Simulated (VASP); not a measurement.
Here is the system:

```
CaF2
1.0
    0.00000     2.52824     2.52824
    2.52824     0.00000     2.52824
    2.52824     2.52824     0.00000
Ca F
1 2
Direct
  0.00000   0.00000   0.00000
  0.25000   0.25000   0.25000
  0.75000   0.75000   0.75000
```

Computed with PBEsol GGA, VASP's PBE PAW potentials (set 64) (plane waves; VASP). Numerical set-up: 620 eV cut-off, 8×8×8 Γ-centred mesh, Gaussian smearing of 0.050 eV, potentials Ca_sv F.

Energy and stress use the plane-wave basis of the starting cell.

### Question
The ions, cell shape and volume at an external pressure of 45.0 GPa are relaxed. Give the cell that the relaxation ends in.

### Answer

```
CaF2
1.0
    0.00000     2.47531     2.47531
    2.47531     0.00000     2.47531
    2.47531     2.47531     0.00000
Ca F
1 2
Cartesian
  2.47531   0.00000   2.47531
  1.23766   1.23766   1.23766
  3.71297   3.71297   3.71297
```
Space group Fm-3m (225), at a tolerance of 0.03 Å.

### Question
How do energy and volume change from the first to the last step?

### Answer
The energy (σ→0) changes by +153.3 meV/atom and the volume by -6.1 %, in 4 ionic steps.

```json
[
 {"step": "1", "E(σ→0) (eV)": "-17.2974", "max force (eV/Å)": "0.000", "pressure (GPa)": "29.96", "volume (Å³)": "32.32"},
 {"step": "2", "E(σ→0) (eV)": "-15.9316", "max force (eV/Å)": "0.000", "pressure (GPa)": "72.18", "volume (Å³)": "27.82"},
 {"step": "3", "E(σ→0) (eV)": "-16.8481", "max force (eV/Å)": "0.000", "pressure (GPa)": "44.67", "volume (Å³)": "30.37"},
 {"step": "4", "E(σ→0) (eV)": "-16.8374", "max force (eV/Å)": "0.000", "pressure (GPa)": "44.98", "volume (Å³)": "30.33"}
]
```

The compound is CaF2 in the fluorite structure, which is hypothetical at this pressure: real CaF2 transforms to the denser cotunnite structure at much lower pressure. This run relaxes it under an external pressure of 45 GPa. Symmetry was kept, so distortions that lower it aren't found.
